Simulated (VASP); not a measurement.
Given:

```xyz
72
Lattice="9.6498 0.0000 0.0000 0.0000 9.6498 0.0000 0.0000 0.0000 9.7143" Properties=species:S:1:pos:R:3 pbc="T T T"
Sn     0.0000     0.0000     0.0000
Sn     2.4125     2.4125     1.6191
Sn     0.0000     0.0000     3.2381
Sn     2.4125     2.4125     4.8572
Sn     0.0000     0.0000     6.4762
Sn     2.4125     2.4125     8.0953
Sn     0.0000     4.8249     0.0000
Sn     2.4125     7.2374     1.6191
Sn     0.0000     4.8249     3.2381
Sn     2.3735     7.2001     4.8410
Sn     0.0000     4.8249     6.4762
Sn     2.4125     7.2374     8.0953
Sn     4.8249     0.0000     0.0000
Sn     7.2374     2.4125     1.6191
Sn     4.8249     0.0000     3.2381
Sn     7.2374     2.4125     4.8572
Sn     4.8249     0.0000     6.4762
Sn     7.2374     2.4125     8.0953
Sn     4.8249     4.8249     0.0000
Sn     7.2374     7.2374     1.6191
Sn     4.8726     4.8225     3.2540
Sn     7.2374     7.2374     4.8572
Sn     4.8538     4.8443     6.4380
Sn     7.2374     7.2374     8.0953
O      1.4812     1.4812     0.0000
O      3.8937     0.9312     1.6191
O      0.9312     3.8937     1.6191
O      3.3437     3.3437     0.0000
O      1.4812     1.4812     3.2381
O      3.8937     0.9312     4.8572
O      0.9312     3.8937     4.8572
O      3.3577     3.2962     3.2163
O      1.4812     1.4812     6.4762
O      3.8937     0.9312     8.0953
O      0.9312     3.8937     8.0953
O      3.2939     3.3744     6.4766
O      1.4812     6.3062     0.0000
O      3.9173     5.8028     1.6222
O      0.9312     8.7186     1.6191
O      3.3437     8.1686     0.0000
O      1.4435     6.3268     3.2468
O      0.9312     8.7186     4.8572
O      3.3123     8.1916     3.2853
O      1.4965     6.3058     6.4354
O      3.8443     5.7592     8.0957
O      0.9312     8.7186     8.0953
O      3.3440     8.1442     6.4675
O      6.3062     1.4812     0.0000
O      8.7186     0.9312     1.6191
O      5.7561     3.8937     1.6191
O      8.1686     3.3437     0.0000
O      6.3062     1.4812     3.2381
O      8.7186     0.9312     4.8572
O      5.8040     3.8855     4.8972
O      8.1686     3.3437     3.2381
O      6.3062     1.4812     6.4762
O      8.7186     0.9312     8.0953
O      5.7561     3.8937     8.0953
O      8.1686     3.3437     6.4762
O      6.3062     6.3062     0.0000
O      8.7186     5.7561     1.6191
O      5.7561     8.7186     1.6191
O      8.1686     8.1686     0.0000
O      6.3032     6.3124     3.1955
O      8.7186     5.7561     4.8572
O      5.7561     8.7186     4.8572
O      8.1686     8.1686     3.2381
O      6.2765     6.2969     6.5025
O      8.7186     5.7561     8.0953
O      5.7561     8.7186     8.0953
O      8.1686     8.1686     6.4762
N      3.8723     5.7597     4.8885
```
Cell charge -1.

All values below come from PBE GGA, VASP's PBE PAW potentials (set 64) (plane waves; VASP 6.6.1). Settings: PREC = Normal, LREAL = Auto, ISYM = 0, NELECT = 384.0, EDIFF = 1E-5, 400 eV cut-off, 1×1×1 Γ-centred mesh, Gaussian smearing of 0.050 eV, potentials Sn O N.

At this cut-off the stress carries a Pulay error, which pulls relaxed volumes low. The cell is charged, with a uniform compensating background. The supercell is sampled at Γ alone, which is coarse: total energies, pressure and levels can be off, energies of defects by several tenths of an eV.

Problem. The ions are relaxed. Which structure does the run end with?

Solution. 
```xyz
72
Lattice="9.6498 0.0000 0.0000 0.0000 9.6498 0.0000 0.0000 0.0000 9.7143" Properties=species:S:1:pos:R:3 pbc="T T T"
Sn     9.6437     0.0060     0.0001
Sn     2.4101     2.4079     1.6184
Sn     0.0060     9.6438     3.2382
Sn     2.4155     2.4151     4.8574
Sn     0.0054     9.6447     6.4763
Sn     2.4110     2.4073     8.0964
Sn     0.0004     4.8229     0.0003
Sn     2.4116     7.2384     1.6163
Sn     9.6488     4.8285     3.2362
Sn     2.4301     7.2220     4.8573
Sn     0.0000     4.8265     6.4790
Sn     2.4100     7.2372     8.0982
Sn     4.8253     9.6484     0.0002
Sn     7.2327     2.4164     1.6230
Sn     4.8205     0.0016     3.2354
Sn     7.2417     2.4089     4.8574
Sn     4.8222     9.6497     6.4791
Sn     7.2317     2.4165     8.0916
Sn     4.8241     4.8254     9.7135
Sn     7.2413     7.2392     1.6186
Sn     4.8081     4.8420     3.2551
Sn     7.2354     7.2357     4.8574
Sn     4.8067     4.8434     6.4575
Sn     7.2422     7.2390     8.0960
O      1.4754     1.4781     0.0001
O      3.8939     0.9373     1.6123
O      0.9336     3.8876     1.6173
O      3.3455     3.3422     0.0000
O      1.4711     1.4754     3.2400
O      3.8919     0.9340     4.8579
O      0.9351     3.8914     4.8570
O      3.3524     3.3131     3.2260
O      1.4714     1.4744     6.4754
O      3.8959     0.9379     8.1017
O      0.9312     3.8842     8.0983
O      3.3507     3.3140     6.4883
O      1.4667     6.3084     0.0001
O      3.8855     5.7645     1.5992
O      0.9313     8.7210     1.6090
O      3.3394     8.1816     9.7142
O      1.4390     6.3290     3.2164
O      0.9429     8.7068     4.8574
O      3.3223     8.2093     3.2176
O      1.4383     6.3285     6.4969
O      3.8843     5.7638     8.1148
O      0.9299     8.7198     8.1045
O      3.3258     8.2056     6.4986
O      6.2999     1.4834     0.0004
O      8.7120     0.9357     1.6198
O      5.7538     3.8981     1.6296
O      8.1663     3.3471     0.0000
O      6.3102     1.4648     3.2343
O      8.7176     0.9300     4.8566
O      5.7926     3.8633     4.8578
O      8.1876     3.3363     3.2342
O      6.3112     1.4636     6.4799
O      8.7116     0.9360     8.0944
O      5.7520     3.8973     8.0832
O      8.1885     3.3351     6.4807
O      6.3062     6.3039     9.7140
O      8.7085     5.7507     1.6134
O      5.7625     8.7176     1.6171
O      8.1721     8.1734     0.0004
O      6.3323     6.3024     3.2271
O      8.7129     5.7549     4.8581
O      5.7566     8.7146     4.8563
O      8.1758     8.1781     3.2390
O      6.3291     6.3065     6.4876
O      8.7101     5.7515     8.1010
O      5.7643     8.7185     8.0986
O      8.1756     8.1785     6.4757
N      3.8733     5.7520     4.8558
```
Cell charge -1.

Problem. How much energy does the relaxation gain?

Solution. The energy (σ→0) changes by -5.1 meV/atom, in 16 ionic steps.

```csv
step,E(σ→0) (eV),max force (eV/Å),pressure (GPa),volume (Å³)
1,-444.2357,1.724,-1.56,904.59
2,-444.4367,1.370,-2.02,904.59
3,-444.5117,0.483,-1.93,904.59
4,-444.5639,0.250,-2.08,904.59
5,-444.5643,0.209,-2.06,904.59
6,-444.5839,0.154,-2.10,904.59
7,-444.5849,0.145,-2.12,904.59
8,-444.5924,0.101,-2.13,904.59
9,-444.5924,0.098,-2.13,904.59
10,-444.5970,0.065,-2.14,904.59
11,-444.5971,0.094,-2.14,904.59
12,-444.5997,0.047,-2.15,904.59
13,-444.5997,0.059,-2.15,904.59
14,-444.6006,0.037,-2.15,904.59
15,-444.6008,0.042,-2.16,904.59
16,-444.6014,0.029,-2.16,904.59
```

The cell is a supercell with a defect, built from SnO2 (rutile): N_O, charge -1. The run is not spin-polarised, so no state with unpaired spins was tried. The highest filled level and the next one lie only 0.06 eV apart, and the smearing leaves both partly filled (1.63 and 0.37 electrons). The geometry and energy therefore belong to this mixed occupation, not to a clean closed-shell state of charge -1.
